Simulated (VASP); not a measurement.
Given:

```
CELL_PARAMETERS angstrom
     14.30101     0.00000     0.00000
     -7.15050    12.38504     0.00000
      0.00000     0.00000    12.76360
ATOMIC_POSITIONS crystal
  Pt 0.00000 0.00000 0.00000
  Pt 0.00000 0.00000 0.50000
  Pt 0.00000 0.25000 0.00000
  Pt 0.00000 0.25000 0.50000
  Pt 0.00000 0.50000 0.00000
  Pt 0.00000 0.50000 0.50000
  Pt 0.00000 0.75000 0.00000
  Pt 0.00000 0.75000 0.50000
  Pt 0.25000 0.00000 0.00000
  Pt 0.25000 0.00000 0.50000
  Pt 0.25000 0.25000 0.00000
  Pt 0.25444 0.25296 0.49564
  Pt 0.25000 0.50000 0.00000
  Pt 0.25000 0.50000 0.50000
  Pt 0.25000 0.75000 0.00000
  Pt 0.25000 0.75000 0.50000
  Pt 0.50000 0.00000 0.00000
  Pt 0.50000 0.00000 0.50000
  Pt 0.50000 0.25000 0.00000
  Pt 0.50323 0.25387 0.49597
  Pt 0.50000 0.50000 0.00000
  Pt 0.50152 0.50211 0.50428
  Pt 0.50000 0.75000 0.00000
  Pt 0.50000 0.75000 0.50000
  Pt 0.75000 0.00000 0.00000
  Pt 0.75000 0.00000 0.50000
  Pt 0.75000 0.25000 0.00000
  Pt 0.75000 0.25000 0.50000
  Pt 0.75000 0.50000 0.00000
  Pt 0.75000 0.50000 0.50000
  Pt 0.75000 0.75000 0.00000
  Pt 0.75000 0.75000 0.50000
  S  0.16667 0.08333 0.38983
  S  0.08333 0.16667 0.11017
  S  0.16667 0.08333 0.88983
  S  0.08333 0.16667 0.61017
  S  0.16667 0.33333 0.38983
  S  0.08333 0.41667 0.11017
  S  0.16667 0.33333 0.88983
  S  0.08333 0.41667 0.61017
  S  0.16667 0.58333 0.38983
  S  0.08333 0.66667 0.11017
  S  0.16667 0.58333 0.88983
  S  0.08333 0.66667 0.61017
  S  0.16667 0.83333 0.38983
  S  0.08333 0.91667 0.11017
  S  0.16667 0.83333 0.88983
  S  0.08333 0.91667 0.61017
  S  0.41667 0.08333 0.38983
  S  0.33333 0.16667 0.11017
  S  0.41667 0.08333 0.88983
  S  0.33333 0.16667 0.61017
  S  0.33333 0.41667 0.11017
  S  0.41667 0.33333 0.88983
  S  0.33333 0.41667 0.61017
  S  0.41667 0.58333 0.38983
  S  0.33333 0.66667 0.11017
  S  0.41667 0.58333 0.88983
  S  0.33333 0.66667 0.61017
  S  0.41667 0.83333 0.38983
  S  0.33333 0.91667 0.11017
  S  0.41667 0.83333 0.88983
  S  0.33333 0.91667 0.61017
  S  0.66667 0.08333 0.38983
  S  0.58333 0.16667 0.11017
  S  0.66667 0.08333 0.88983
  S  0.58333 0.16667 0.61017
  S  0.66667 0.33333 0.38983
  S  0.58333 0.41667 0.11017
  S  0.66667 0.33333 0.88983
  S  0.58333 0.41667 0.61017
  S  0.66667 0.58333 0.38983
  S  0.58333 0.66667 0.11017
  S  0.66667 0.58333 0.88983
  S  0.58333 0.66667 0.61017
  S  0.66667 0.83333 0.38983
  S  0.58333 0.91667 0.11017
  S  0.66667 0.83333 0.88983
  S  0.58333 0.91667 0.61017
  S  0.91667 0.08333 0.38983
  S  0.83333 0.16667 0.11017
  S  0.91667 0.08333 0.88983
  S  0.83333 0.16667 0.61017
  S  0.91667 0.33333 0.38983
  S  0.83333 0.41667 0.11017
  S  0.91667 0.33333 0.88983
  S  0.83333 0.41667 0.61017
  S  0.91667 0.58333 0.38983
  S  0.83333 0.66667 0.11017
  S  0.91667 0.58333 0.88983
  S  0.83333 0.66667 0.61017
  S  0.91667 0.83333 0.38983
  S  0.83333 0.91667 0.11017
  S  0.91667 0.83333 0.88983
  S  0.83333 0.91667 0.61017
```

Method: PBE GGA, VASP's PBE PAW potentials (set 64) (plane waves; VASP 6.6.1). Settings: PREC = Normal, LREAL = Auto, ISYM = 0, EDIFF = 1E-5, 400 eV cut-off, 1×1×1 Γ-centred mesh, Gaussian smearing of 0.050 eV, potentials Pt S.

The supercell is sampled at Γ alone, which is coarse: total energies, pressure and levels can be off, energies of defects by several tenths of an eV.

The ions are relaxed. Which structure does the run end with?

```
CELL_PARAMETERS angstrom
     14.30101     0.00000     0.00000
     -7.15050    12.38504     0.00000
      0.00000     0.00000    12.76360
ATOMIC_POSITIONS crystal
  Pt 0.00000 0.99999 0.00011
  Pt 0.00152 0.00145 0.49898
  Pt 0.00001 0.25002 0.00005
  Pt 0.00162 0.25041 0.49899
  Pt 0.00000 0.50001 0.99995
  Pt 0.00013 0.50000 0.50021
  Pt 0.00000 0.75000 0.99999
  Pt 0.00010 0.75034 0.50023
  Pt 0.24997 0.99997 0.99999
  Pt 0.25075 0.00128 0.50051
  Pt 0.24999 0.25000 0.99996
  Pt 0.25383 0.25201 0.50463
  Pt 0.24999 0.50002 0.99997
  Pt 0.25073 0.49965 0.50094
  Pt 0.24998 0.74999 0.99996
  Pt 0.25046 0.75033 0.50023
  Pt 0.49997 0.99999 0.00012
  Pt 0.50010 0.00143 0.49898
  Pt 0.50000 0.25000 0.99996
  Pt 0.49843 0.25199 0.50463
  Pt 0.50000 0.50001 0.99989
  Pt 0.49832 0.49642 0.50466
  Pt 0.49998 0.75000 0.00004
  Pt 0.50000 0.74865 0.49928
  Pt 0.74999 0.00000 0.00000
  Pt 0.75018 0.00019 0.49845
  Pt 0.75001 0.25002 0.00005
  Pt 0.74898 0.25039 0.49897
  Pt 0.75003 0.50002 0.99998
  Pt 0.74908 0.49960 0.50095
  Pt 0.75001 0.75000 0.00004
  Pt 0.74886 0.74869 0.49921
  S  0.17093 0.08752 0.40414
  S  0.08336 0.16670 0.09629
  S  0.16661 0.08331 0.90376
  S  0.08243 0.16634 0.59516
  S  0.17112 0.33386 0.40433
  S  0.08336 0.41671 0.09624
  S  0.16663 0.33332 0.90372
  S  0.08383 0.41644 0.59631
  S  0.16715 0.58340 0.40432
  S  0.08332 0.66666 0.09621
  S  0.16669 0.58333 0.90372
  S  0.08359 0.66694 0.59606
  S  0.16705 0.83382 0.40407
  S  0.08337 0.91664 0.09627
  S  0.16668 0.83337 0.90371
  S  0.08393 0.91768 0.59604
  S  0.41675 0.08747 0.40415
  S  0.33334 0.16669 0.09624
  S  0.41669 0.08331 0.90376
  S  0.33419 0.16816 0.59790
  S  0.33336 0.41667 0.09619
  S  0.41665 0.33331 0.90367
  S  0.33423 0.41609 0.59810
  S  0.41660 0.57934 0.40455
  S  0.33330 0.66664 0.09627
  S  0.41667 0.58339 0.90371
  S  0.33385 0.66657 0.59643
  S  0.41724 0.83360 0.40412
  S  0.33323 0.91663 0.09627
  S  0.41668 0.83336 0.90379
  S  0.33391 0.91766 0.59605
  S  0.66672 0.08381 0.40237
  S  0.58333 0.16670 0.09630
  S  0.66662 0.08335 0.90382
  S  0.58409 0.16635 0.59515
  S  0.66295 0.33388 0.40431
  S  0.58330 0.41667 0.09619
  S  0.66668 0.33331 0.90372
  S  0.58203 0.41603 0.59813
  S  0.66298 0.57936 0.40448
  S  0.58332 0.66664 0.09624
  S  0.66671 0.58339 0.90371
  S  0.58398 0.66770 0.59538
  S  0.66657 0.83293 0.40256
  S  0.58337 0.91667 0.09631
  S  0.66664 0.83328 0.90377
  S  0.58365 0.91691 0.59489
  S  0.91727 0.08385 0.40241
  S  0.83332 0.16663 0.09631
  S  0.91672 0.08336 0.90382
  S  0.83340 0.16669 0.59468
  S  0.91675 0.33330 0.40402
  S  0.83335 0.41671 0.09624
  S  0.91665 0.33331 0.90375
  S  0.83291 0.41648 0.59624
  S  0.91646 0.58339 0.40431
  S  0.83334 0.66664 0.09626
  S  0.91663 0.58333 0.90372
  S  0.83297 0.66659 0.59643
  S  0.91668 0.83363 0.40409
  S  0.83329 0.91667 0.09630
  S  0.91667 0.83336 0.90378
  S  0.83341 0.91687 0.59490
```

How much energy does the relaxation gain?

The energy (σ→0) changes by -122.0 meV/atom, in 19 ionic steps at fixed cell. Most of this is not relaxation around the vacancy: in the starting structure every S plane lies too far from its Pt plane, and all of them move in, even in the layer with no vacancy (the second S atom goes from z = 0.11017 to 0.09629).

The cell is a supercell with a defect, built from a database entry that may be metastable or hypothetical: vac_S. The run is not spin-polarised, so no state with unpaired spins was tried.
